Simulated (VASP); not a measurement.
Data:

```
NbTl3Se4
1.0
   -3.97876     3.97876     3.97876
    3.97876    -3.97876     3.97876
    3.97876     3.97876    -3.97876
Nb Tl Se
1 3 4
Direct
  0.00000   0.00000   0.00000
  0.50000   0.50000   0.00000
  0.00000   0.50000   0.50000
  0.50000   0.00000   0.50000
  0.64970   0.64970   0.64970
  0.35030   0.00000   0.00000
  0.00000   0.00000   0.35030
  0.00000   0.35030   0.00000
```

These are PBEsol GGA, VASP's PBE PAW potentials (set 64) (plane waves; VASP 6.6.1) values and carry that method's errors. Numerical set-up: 300 eV cut-off, 3×3×3 Γ-centred mesh, Gaussian smearing of 0.010 eV, potentials Nb_sv Tl_d Se.

At this cut-off the stress carries a Pulay error, which pulls relaxed volumes low.

**Question.** Give the force on each atom (eV/Å).

**Answer.** 
| atom | Fx | Fy | Fz |
|---|---|---|---|
| Nb1 | 0.000 | 0.000 | 0.000 |
| Tl2 | 0.000 | 0.000 | 0.000 |
| Tl3 | 0.000 | 0.000 | 0.000 |
| Tl4 | 0.000 | 0.000 | 0.000 |
| Se5 | 0.077 | 0.077 | 0.077 |
| Se6 | 0.077 | -0.077 | -0.077 |
| Se7 | -0.077 | -0.077 | 0.077 |
| Se8 | -0.077 | 0.077 | -0.077 |

**Question.** Give the stress tensor in GPa (positive for a compressed cell).

**Answer.** 
```
-1.94   0.00   0.00
 0.00  -1.94   0.00
 0.00   0.00  -1.94
```
The pressure is its mean diagonal, -1.94 GPa.

The structure comes from a computed database's NbTl3Se4 entry (I-43m); how it stands against other phases isn't given here. The cell was not relaxed at this level.
